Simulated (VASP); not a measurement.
Output of a VASP run:

**OUTCAR**
```
 ion  position               nearest neighbor table
   1  0.167  0.167  0.167-   2 1.42   2 1.42   2 1.42
   2  0.833  0.833  0.833-   1 1.42   1 1.42   1 1.42
  LATTYP: Found a trigonal (rhomboedric) cell.
 ALAT       =     3.6486873329
 COS(alpha) =     0.7715437581
 Subroutine PRICEL returns:
 Original cell was already a primitive cell.
 Subroutine GETGRP returns: Found 12 space group operations
The static configuration has the point symmetry D_3d.
The dynamic configuration has the point symmetry D_3d.
 Subroutine INISYM returns: Found 12 space group operations
 Subroutine IBZKPT returns following result:
 Found   2045 irreducible k-points:

 Following reciprocal coordinates:
            Coordinates               Weight
  0.000000  0.000000  0.000000      1.000000
  0.035714  0.000000  0.000000      6.000000
  0.071429  0.000000  0.000000      6.000000
  0.107143  0.000000  0.000000      6.000000
  0.142857  0.000000 -0.000000      6.000000
  0.178571  0.000000  0.000000      6.000000
  0.214286  0.000000 -0.000000      6.000000
  0.250000  0.000000  0.000000      6.000000
  0.285714  0.000000  0.000000      6.000000
  0.321429  0.000000 -0.000000      6.000000
  0.357143  0.000000  0.000000      6.000000
  0.392857  0.000000 -0.000000      6.000000
  0.428571  0.000000 -0.000000      6.000000
  0.464286  0.000000  0.000000      6.000000
  0.500000  0.000000  0.000000      3.000000
  0.035714  0.035714  0.000000      6.000000
  0.071429  0.035714  0.000000     12.000000
  0.107143  0.035714  0.000000     12.000000
  0.142857  0.035714  0.000000     12.000000
  0.178571  0.035714 -0.000000     12.000000
  0.214286  0.035714  0.000000     12.000000
  0.250000  0.035714  0.000000     12.000000
  0.285714  0.035714  0.000000     12.000000
  0.321429  0.035714  0.000000     12.000000
  0.357143  0.035714  0.000000     12.000000
  0.392857  0.035714  0.000000     12.000000
  0.428571  0.035714  0.000000     12.000000
  0.464286  0.035714  0.000000     12.000000
  0.500000  0.035714  0.000000     12.000000
 -0.464286  0.035714  0.000000     12.000000
 -0.428571  0.035714  0.000000     12.000000
 -0.392857  0.035714  0.000000     12.000000
 -0.357143  0.035714  0.000000     12.000000
 -0.321429  0.035714  0.000000     12.000000
 -0.285714  0.035714 -0.000000     12.000000
 -0.250000  0.035714  0.000000     12.000000
 -0.214286  0.035714 -0.000000     12.000000
 -0.178571  0.035714  0.000000     12.000000
 -0.142857  0.035714 -0.000000     12.000000
 -0.107143  0.035714  0.000000     12.000000
   k-points           NKPTS =   2045   k-points in BZ     NKDIM =   2045   number of bands    NBANDS=     24
   number of dos      NEDOS =   1001   number of ions     NIONS =      2
   total plane-waves  NPLWV =  21952
   dimension x,y,z NGX =    28 NGY =   28 NGZ =   28
   dimension x,y,z NGXF=    56 NGYF=   56 NGZF=   56
   ions per type =               2
   PREC   = accura    normal or accurate (medium, high low for compatibility)
   ISTART =      0    job   : 0-new  1-cont  2-samecut
   ICHARG =      2    charge: 1-file 2-atom 10-const
   ISPIN  =      1    spin polarized calculation?
   LNONCOLLINEAR =      F non collinear calculations
   LSORBIT =      F    spin-orbit coupling
   INIWAV =      1    electr: 0-lowe 1-rand  2-diag
   ENCUT  =  520.0 eV  38.22 Ry    6.18 a.u.   6.78  6.78  6.78*2*pi/ulx,y,z
   NELM   =    100;   NELMIN=  2; NELMDL= -5     # of ELM steps
   EDIFF  = 0.1E-06   stopping-criterion for ELM
   LREAL  =      F    real-space projection
   NLSPLINE    = F    spline interpolate recip. space projectors
   LMAXMIX     =    2 max onsite mixed and CHGCAR
   VOSKOWN=      0    Vosko Wilk Nusair interpolation
   EDIFFG = 0.1E-05   stopping-criterion for IOM
   NSW    =      0    number of steps for IOM
   NBLOCK =      1;   KBLOCK =      1    inner block; outer block
...
```

**OSZICAR**
```
       N       E                     dE             d eps       ncg     rms          rms(c)
DAV:   1     0.136329502073E+02    0.13633E+02   -0.37326E+03 99408   0.303E+02
DAV:   2    -0.190146265453E+02   -0.32648E+02   -0.31451E+02126432   0.946E+01
DAV:   3    -0.195985787080E+02   -0.58395E+00   -0.58207E+00121152   0.985E+00
DAV:   4    -0.195993733604E+02   -0.79465E-03   -0.79464E-03113488   0.423E-01
DAV:   5    -0.195993747078E+02   -0.13473E-05   -0.13473E-05122608   0.159E-02    0.630E+00
DAV:   6    -0.187028809041E+02    0.89649E+00   -0.42535E-01110560   0.231E+00    0.366E+00
DAV:   7    -0.184198801706E+02    0.28300E+00   -0.54097E-01118552   0.261E+00    0.103E+00
DAV:   8    -0.184233477045E+02   -0.34675E-02   -0.18711E-02110840   0.477E-01    0.123E-01
DAV:   9    -0.184229991969E+02    0.34851E-03   -0.59306E-04120488   0.851E-02    0.423E-02
DAV:  10    -0.184230540214E+02   -0.54824E-04   -0.54708E-05117520   0.285E-02    0.163E-02
DAV:  11    -0.184230553392E+02   -0.13177E-05   -0.17067E-06121352   0.426E-03    0.431E-03
DAV:  12    -0.184230555615E+02   -0.22236E-06   -0.41203E-07114024   0.234E-03    0.458E-04
DAV:  13    -0.184230555590E+02    0.25473E-08   -0.34787E-09 92424   0.264E-04
   1 F= -.18735201E+02 E0= -.18735201E+02  d E =-.900651E-07
 imaginary and real dielectric function
```

**OUTCAR**
```
------------------------ aborting loop because EDIFF is reached ----------------------------------------
 Edisp (eV)   -0.31215
  FORCE on cell =-STRESS in cart. coord.  units (eV):
  Direction    XX          YY          ZZ          XY          YZ          ZX
  --------------------------------------------------------------------------------------
  Total      -0.00323    -0.00323     0.00379     0.00000     0.00000     0.00000
  in kB      -0.29199    -0.29199     0.34336     0.00000     0.00000     0.00000
  external pressure =       -0.08 kB  Pullay stress =        0.00 kB
  volume of cell :       17.70
      direct lattice vectors                 reciprocal lattice vectors
     1.233170609  0.711971509  3.359360962     0.405458901  0.234091875  0.099225197
    -1.233170609  0.711971509  3.359360962    -0.405458901  0.234091875  0.099225197
     0.000000000 -1.423942011  3.359360961     0.000000000 -0.468183749  0.099225268
 POSITION                                       TOTAL-FORCE (eV/Angst)
 -----------------------------------------------------------------------------------
      0.00000      0.00000      1.67947         0.000000     -0.000000     -0.010328
      0.00000      0.00000      8.39861         0.000000      0.000000      0.010328
 -----------------------------------------------------------------------------------
    total drift:                                0.000000      0.000000     -0.000000
  FREE ENERGIE OF THE ION-ELECTRON SYSTEM (eV)
  ---------------------------------------------------
  free  energy   TOTEN  =       -18.7352011431 eV

  energy  without entropy=      -18.7352010531  energy(sigma->0) =      -18.73520110

 plasma frequency squared (from intraband transitions) (eV^2)
  --------------------------------------------------------------------------------------
       0.258       0.000       0.000
       0.000       0.258       0.000
       0.000       0.000       0.000

 plasma frequency squared (from interband transitions, int dw w eps(2)(w)) (eV^2)
  --------------------------------------------------------------------------------------
     574.624       0.000      -0.000       0.000       0.000       0.000
      -0.000       0.000     574.623       0.000       0.000      -0.000
       0.000      -0.000       0.000       0.000     557.707       0.000
```
(Selected blocks of OUTCAR.)

**POSCAR**
```
C
1
    1.2331706088     0.7119715093     3.3593609620
   -1.2331706088     0.7119715093     3.3593609620
   -0.0000000000    -1.4239420107     3.3593609612
C
2
Direct
  0.1666458057   0.1666458057   0.1666458057
  0.8333541943   0.8333541943   0.8333541943
```

### Question
Write an INCAR and KPOINTS that could have produced this output.

### Answer
One answer among several that fit: the input of the run itself, PBE GGA with D3 dispersion (Becke-Johnson damping), plane waves, VASP's PBE PAW potentials (set 64).

### INCAR
```
ALGO=Normal
CSHIFT=0.1
EDIFF=1E-7
ENCUT=520
GGA=PE
ISMEAR=0
IVDW=12
LASPH=.TRUE.
LCHARG=.FALSE.
LOPTICS=.TRUE.
LREAL=.FALSE.
LWAVE=.FALSE.
NBANDS=24
NEDOS=1001
NELM=100
PREC=Accurate
SIGMA=0.01
SYSTEM=C
```

**KPOINTS**
```
Automatic mesh
0
Gamma
28 28 28
0 0 0
```

POTCAR, in this order: C (PBE.64 set). Program: vasp_std.

The dielectric response may not be converged in the k-mesh; for small gaps it tends to come out too large.

The structure comes from a measured C entry (R-3m) of the Crystallography Open Database, whose conditions weren't checked. It was relaxed first.
